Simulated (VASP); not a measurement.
VASP runs on ZnS (space group P6_3mc) share one base input (PBE GGA, plane waves, VASP's PBE PAW potentials (set 64)) and change the settings named in each case.

**KPOINTS**
```
Automatic mesh
0
Gamma
7 7 2
0 0 0
```

**INCAR**
```
ALGO = Normal
EDIFF = 1E-6
ENCUT = 300
GGA = PE
ISIF = 2
ISMEAR = 0
LASPH = .TRUE.
LCHARG = .FALSE.
LMAXMIX = 4
LREAL = .FALSE.
LWAVE = .FALSE.
NELM = 100
PREC = Accurate
SIGMA = 0.01
SYSTEM = ZnS
```

POSCAR:
```
ZnS
1
    3.7998090000     0.0000000000     0.0000000000
   -1.8999040000     3.2907300000     0.0000000000
    0.0000000000     0.0000000000    12.4227140000
Zn S
4 4
Direct
  0.6666670000   0.3333330000   0.7499300000
  0.3333330000   0.6666670000   0.2499300000
  0.0000000000   0.0000000000   0.5000000000
  0.0000000000   0.0000000000   0.0000000000
  0.6666670000   0.3333330000   0.9377300000
  0.3333330000   0.6666670000   0.4377300000
  0.0000000000   0.0000000000   0.6873400000
  0.0000000000   0.0000000000   0.1873400000
```

POTCAR, in this order: Zn S (PBE.64 set). Program: vasp_std.

Problem. The input is changed, and against the base run the pressure decreases by 13.49 GPa. What was changed between the two runs?
(A) EDIFF = 1E-04, ENCUT = 210, KPOINTS 8×8×8 Γ-centred mesh shifted by (0.5, 0.5, 0.5)
(B) EDIFF = 1E-09, ENCUT = 420, KPOINTS 10×10×3 Γ-centred mesh
(C) AEXX = 0.2, AGGAC = 0.81, AGGAX = 0.72, ALDAC = 0.19, GGA = B3, HFRCUT = -1, ISYM = 3, LHFCALC = .TRUE., PRECFOCK = Fast, KPOINTS 2×2×2 Γ-centred mesh
(D) EDIFF = 1E-04, ENCUT = 240, GGA removed, SIGMA = 0.5, KPOINTS 2×2×2 Γ-centred mesh shifted by (0.5, 0.5, 0.5), POTCAR Zn S (LDA.64 set)

Solution. D, EDIFF = 1E-04, ENCUT = 240, GGA removed, SIGMA = 0.5, KPOINTS 2×2×2 Γ-centred mesh shifted by (0.5, 0.5, 0.5), POTCAR Zn S (LDA.64 set)

At this cut-off the stress carries a Pulay error, which pulls relaxed volumes low.

The structure comes from a computed database's ZnS entry; how it stands against other phases isn't given here. The cell was not relaxed at this level.
